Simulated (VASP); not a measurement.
```
InPd
1.0
    3.27943     0.00000     0.00000
    0.00000     3.28653     0.00000
    0.00000     0.00000     3.18348
In Pd
1 1
Cartesian
  1.63972   1.64326   1.59174
  0.08614   0.00000   0.00000
```

All values below come from PBE GGA, VASP's PBE PAW potentials (set 64) (plane waves; VASP 6.6.1). Settings: 400 eV cut-off, 10×10×10 Γ-centred mesh, first-order Methfessel-Paxton smearing of 0.10 eV, potentials In_d Pd.

Which forces act on the atoms, in eV/Å?

```json
[
 {"atom": "In1", "Fx": "0.415", "Fy": "0.000", "Fz": "0.000"},
 {"atom": "Pd2", "Fx": "-0.415", "Fy": "0.000", "Fz": "0.000"}
]
```

Give the stress tensor in GPa (positive for a compressed cell).

```
6.77  0.00  0.00
0.00  7.06  0.00
0.00  0.00  7.32
```
The pressure is its mean diagonal, 7.05 GPa.

The compound is PdIn in the CsCl type structure. The cell was not relaxed at this level, atoms are displaced from their ideal sites. The electron count is odd and the run is not spin-polarised, which forces a metal.
